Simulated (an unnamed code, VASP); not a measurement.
# GaAs: VASP beside the unnamed code, part 2 of 2

Aim: how closely do two programs agree when they are given the same cell, functional and k mesh? The cell is generated by rule, not measured, and may not be a known phase. Of the first pair: The structure shown is the start of the unnamed-code relaxation below; VASP solves that cell, so the two are compared at the walk's first step.

VASP 6.6.1 and the unnamed code.

So far: The starting structure; the unnamed code: relaxation, PBEsol; VASP: single point, PBEsol, start cell, pair 1.

### Step 3. VASP: single point, PBEsol, start cell, pair 1 (continued)

Level of this step: PBEsol; plane waves and PAW (Ga_d, As); invented cell (VASP).

Numbers of over 12 decimals in the logs are rounded to 6 here.

OUTCAR, selected parts (step 3):

```text
ion  position               nearest neighbor table
   1  0.000  0.000  0.000-   6 2.41   6 2.41   6 2.41   4 2.56
   2  0.333  0.667  0.333-   4 2.41   4 2.41   4 2.41   5 2.56
   3  0.667  0.333  0.667-   5 2.41   5 2.41   5 2.41   6 2.56
   4  0.000  0.000  0.250-   2 2.41   2 2.41   2 2.41   1 2.56
   5  0.333  0.667  0.583-   3 2.41   3 2.41   3 2.41   2 2.56
   6  0.667  0.333  0.917-   1 2.41   1 2.41   1 2.41   3 2.56

  LATTYP: Found a hexagonal cell.
 ALAT       =     3.8960000000
 C/A-ratio  =     2.6310441478

 Subroutine GETGRP returns: Found  6 space group operations
 (whereof  6 operations were pure point group operations)

The static configuration has the point symmetry C_3v.

 Found     35 irreducible k-points:

   k-points           NKPTS =     35   k-points in BZ     NKDIM =     35   number of bands    NBANDS=     33

   dimension x,y,z NGX =    28 NGY =   28 NGZ =   70
   dimension x,y,z NGXF=    56 NGYF=   56 NGZF=  140

   ENCUT  =  400.0 eV  29.40 Ry    5.42 a.u.   6.35  6.35 16.72*2*pi/ulx,y,z

   NELECT =      54.0000    total number of electrons

 k-points in reciprocal lattice and weights: Automatic mesh
   0.00000000  0.00000000  0.00000000       0.004
   0.12500000  0.00000000  0.00000000       0.023
   0.25000000  0.00000000  0.00000000       0.023
   0.37500000 -0.00000000  0.00000000       0.023
   0.50000000  0.00000000  0.00000000       0.012
   0.12500000  0.12500000  0.00000000       0.023
   0.25000000  0.12500000  0.00000000       0.047
   0.37500000  0.12500000  0.00000000       0.047
   0.25000000  0.25000000  0.00000000       0.023
[...]
0.25000000  0.25000000  0.50000000       0.023
   0.37500000  0.25000000  0.50000000       0.023

 average (electrostatic) potential at core
       1 -66.1874       2 -66.1874       3 -66.1874       4 -50.1577       5 -50.1577
       6 -50.1577

 E-fermi :   4.1122

 k-point     1 :       0.0000    0.0000    0.0000
  band No.  band energies     occupation
    ...
     23       3.2144      2.00000
     24       3.2144      2.00000
     25       3.5816      2.00000
     26       3.9533      2.00000
     27       3.9533      2.00000
     28       4.2711      0.00000
     29       5.5431      0.00000
     30       5.5432      0.00000
     31       7.1159      0.00000
     32       7.8964      0.00000
    ...

 k-point     2 :       0.1250    0.0000    0.0000
  band No.  band energies     occupation
    ...
     23       2.1838      2.00000
     24       2.6996      2.00000
     25       3.1700      2.00000
     26       3.5049      2.00000
     27       3.5883      2.00000
     28       5.1780      0.00000
     29       6.5638      0.00000
     30       6.5932      0.00000
     31       7.2960      0.00000
     32       8.2115      0.00000
    ...

 k-point     3 :       0.2500    0.0000    0.0000
  band No.  band energies     occupation
    ...
     23       0.9571      2.00000
     24       2.0330      2.00000
     25       2.7362      2.00000
     26       2.9314      2.00000
     27       3.0087      2.00000
     28       5.5603      0.00000
     29       6.1882      0.00000
     30       6.7785      0.00000
     31       7.1245      0.00000
     32       7.4708      0.00000
    ...

  Total        3.8293268      3.8293269     -4.6837753      0.0000000      0.0000000      0.0000000
  in kB       45.5320705     45.5320713    -55.6917695      0.0000000      0.0000000      0.0000000
  external PRESSURE =      11.7907908 kB  Pullay stress =       0.0000000 kB

  energy-cutoff  :      400.00
  volume of cell :      134.75
      direct lattice vectors                 reciprocal lattice vectors
     3.896000000  0.000000000  0.000000000     0.256673511  0.148190520  0.000000000
    -1.948000000  3.374035000  0.000000000     0.000000000  0.296381039  0.000000000
     0.000000000  0.000000000 10.250548000     0.000000000  0.000000000  0.097555760

 POSITION                                       TOTAL-FORCE (eV/Angst)
 -----------------------------------------------------------------------------------
      0.00000      0.00000      0.00000         0.000000     -0.000000      0.464853
     -0.00000      2.24936      3.41685        -0.000000     -0.000000      0.464853
      1.94800      1.12468      6.83370         0.000000      0.000000      0.464853
      0.00000      0.00000      2.56264         0.000000     -0.000000     -0.464853
     -0.00000      2.24936      5.97949        -0.000000     -0.000000     -0.464853
      1.94800      1.12468      9.39634        -0.000000     -0.000000     -0.464853
 -----------------------------------------------------------------------------------
    total drift:                               -0.000002     -0.000002      0.002743

  FREE ENERGIE OF THE ION-ELECTRON SYSTEM (eV)
  ---------------------------------------------------
  free  energy   TOTEN  =       -27.0525713399 eV

  energy  without entropy=      -27.0525713399  energy(sigma->0) =      -27.05257134

 total charge
# of ion       s       p       d       tot
------------------------------------------
    1        0.887   0.811   9.997  11.694
    2        0.887   0.811   9.997  11.694
    3        0.887   0.811   9.997  11.694
    4        1.213   1.597   0.032   2.842
    5        1.213   1.597   0.032   2.842
    6        1.213   1.597   0.032   2.842
--------------------------------------------------
tot          6.299   7.224  30.087  43.610

[... 3 further parts left out ...]
```

The run ends at a pressure of 1.18 GPa, with forces up to 0.46 eV/Å.

### Step 4. Comparison

Known differences besides the potentials themselves: fixed occupations in the unnamed code, narrow Gaussian smearing in VASP; the data sets hold 84 valence electrons in the unnamed code (on its default PAW (the set named soft_2) files) and 54 in VASP; the cutoff is 420 eV in the unnamed code and 400 eV in VASP; the unnamed code makes its cores anew for this functional, VASP keeps those of its PBE data sets. Total energies have different zeros and are not compared.

Forces (eV/Å; atoms numbered as in POSCAR):

| atom | unnamed code x, y, z | VASP x, y, z |
| --- | --- | --- |
| Ga1 | 0.000, 0.000, 0.459 | 0.000, 0.000, 0.465 |
| Ga2 | 0.000, 0.000, 0.459 | 0.000, 0.000, 0.465 |
| Ga3 | 0.000, 0.000, 0.459 | 0.000, 0.000, 0.465 |
| As4 | 0.000, 0.000, -0.459 | 0.000, 0.000, -0.465 |
| As5 | 0.000, 0.000, -0.459 | 0.000, 0.000, -0.465 |
| As6 | 0.000, 0.000, -0.459 | 0.000, 0.000, -0.465 |

The forces differ by 3.3 meV/Å r.m.s., which is 1.2 % of the r.m.s. force of 0.268 eV/Å (both taken over all components).

### Step 5. The unnamed code: relaxation, PBEsol

This run makes the geometry at which the two programs are then compared. The cell compared in this pair holds 130.46 Å³, against 134.75 Å³ for the pair before.

The structure compared here is the end of the unnamed-code relaxation.

This is the run of step 2 again, met here at its other cell.

### Step 6. VASP: single point, PBEsol, cell relaxed in part, pair 2

The same cell, functional and mesh now go to VASP, with its own data sets.

Input file INCAR:

```
SYSTEM = GaAs
PREC = Accurate
ENCUT = 500
EDIFF = 1E-06
NELM = 120
ISMEAR = 0
SIGMA = 0.01
LREAL = .FALSE.
ALGO = Normal
GGA = PS
NBANDS = 33
LORBIT = 11
LWAVE = .FALSE.
LCHARG = .FALSE.
ISIF = 2
LASPH = .TRUE.
GGA_COMPAT = .FALSE.
EFERMI = MIDGAP
KPAR = 2
```

Input file POSCAR:

```
GaAs
1.0
    3.8960000000      0.0000000000      0.0000000000
   -1.9480000000      3.3740349731      0.0000000000
    0.0000000000      0.0000000000      9.9241555670
Ga As
3 3
Direct
    0.0000000000      0.0000000000      0.0018935849
    0.3333333333      0.6666666667      0.3352269182
    0.6666666667      0.3333333333      0.6685602515
    0.0000000000      0.0000000000      0.2481064151
    0.3333333333      0.6666666667      0.5814397485
    0.6666666667      0.3333333333      0.9147730818
```

Input file KPOINTS:

```
Automatic mesh
0
Gamma
8 8 4
0 0 0
```

PAW data sets: Ga_d and As (PBE family, release 64).

Command:

```bash
$ mpirun -np 2 vasp_std
```

Output:

```text
[banner, memory and clock lines left out]
running    2 mpi-ranks, on    1 nodes
[...]
[... a notice as in an earlier step ...]

 LDA part: xc-table for (Slater+PW92), standard interpolation
 POSCAR, INCAR and KPOINTS ok, starting setup
[...]
entering main loop
       N       E                     dE             d eps       ncg     rms          rms(c)
DAV:   1     0.404036130976E+03    0.40404E+03   -0.25131E+04  2382   0.229E+03
DAV:   2     0.278577397438E+02   -0.37618E+03   -0.36781E+03  2470   0.518E+02
DAV:   3    -0.253705652652E+02   -0.53228E+02   -0.52159E+02  2701   0.152E+02
DAV:   4    -0.277439525410E+02   -0.23734E+01   -0.23621E+01  2817   0.332E+01
[...]
DAV:  12    -0.271623931369E+02    0.32929E-05   -0.30423E-05  2846   0.555E-02    0.110E-02
DAV:  13    -0.271623941570E+02   -0.10201E-05   -0.10320E-05  2655   0.146E-02    0.564E-03
DAV:  14    -0.271623931996E+02    0.95735E-06   -0.29736E-06  2053   0.889E-03
   1 F= -.27162393E+02 E0= -.27162393E+02  d E =0.000000E+00
```

Parts of OUTCAR (step 6):

```text
  Total        3.9947702      3.9947702      0.1278610     -0.0000000     -0.0000000     -0.0000000
  in kB       49.0614400     49.0614400      1.5703139     -0.0000000     -0.0000000     -0.0000000
  external PRESSURE =      33.2310647 kB  Pullay stress =       0.0000000 kB

 POSITION                                       TOTAL-FORCE (eV/Angst)
 -----------------------------------------------------------------------------------
      0.00000      0.00000      0.01879        -0.000000     -0.000000      0.002122
     -0.00000      2.24936      3.32684         0.000000     -0.000000      0.002122
      1.94800      1.12468      6.63490         0.000000     -0.000000      0.002122
      0.00000      0.00000      2.46225        -0.000000      0.000000     -0.002122
     -0.00000      2.24936      5.77030        -0.000000      0.000000     -0.002122
      1.94800      1.12468      9.07835        -0.000000      0.000000     -0.002122
 -----------------------------------------------------------------------------------
    total drift:                               -0.000003     -0.000002      0.001816

  FREE ENERGIE OF THE ION-ELECTRON SYSTEM (eV)
  ---------------------------------------------------
  free  energy   TOTEN  =       -27.1623931996 eV

  energy  without entropy=      -27.1623931996  energy(sigma->0) =      -27.16239320

[... 1 part as in an earlier step ...]

[... 2 further parts left out ...]
[key lines of the parts left out:]
E-fermi :   4.5757
```

The run ends at a pressure of 3.32 GPa, with forces up to 0.0021 eV/Å.

### Step 7. Side by side

What differs besides the data sets and the points named for the pairs above, as far as they apply: the data sets hold 84 valence electrons in the unnamed code (on its default PAW (the set named soft_2) files) and 54 in VASP; the cutoff is 420 eV in the unnamed code and 500 eV in VASP; the unnamed code's pressure holds a Pulay correction, VASP's none. Total energies have different zeros and are not compared.

Both answers:

| quantity | unnamed code | VASP | difference |
| --- | --- | --- | --- |
| pressure (GPa) | 3.14 | 3.32 | -0.18 |
| gap on the k mesh (eV) | 0.550 | 0.565 | -0.015 |

A gap on the mesh is an upper bound, since the band edges may lie between its points.

### Step 8. What came out

```json
{
  "r.m.s. force difference (single point, PBEsol, start cell, pair 1)": "1.2 % of the r.m.s. force",
  "difference in gap on the k mesh (single point, PBEsol, cell relaxed in part, pair 2)": "-0.015 eV"
}
```

What this shows: The r.m.s. force difference is 1.2 % of the r.m.s. force (single point, PBEsol, start cell, pair 1), within the 3 % picked in this series as the mark of a large difference. The data sets hold unlike numbers of valence electrons (84 in the unnamed code and 54 in VASP), so part of the differences may come from the potentials. How closely two codes agree says nothing of how well the functional describes the real material.

[Lines on the potential files, build, host, timing and source positions are cut from VASP's logs without a mark.]

[Logs are printed without paths, hosts, clocks, repeated set-up lines and the standing remarks that a program may print on its own settings, such as how far it seeks lower states.]

[Hosts, paths, dates, database ids (printed as entryN), source tags and the programs' standing remarks are cut or masked in the printed files.]

[VASP runs that did not converge can be left out without a line of their own.]
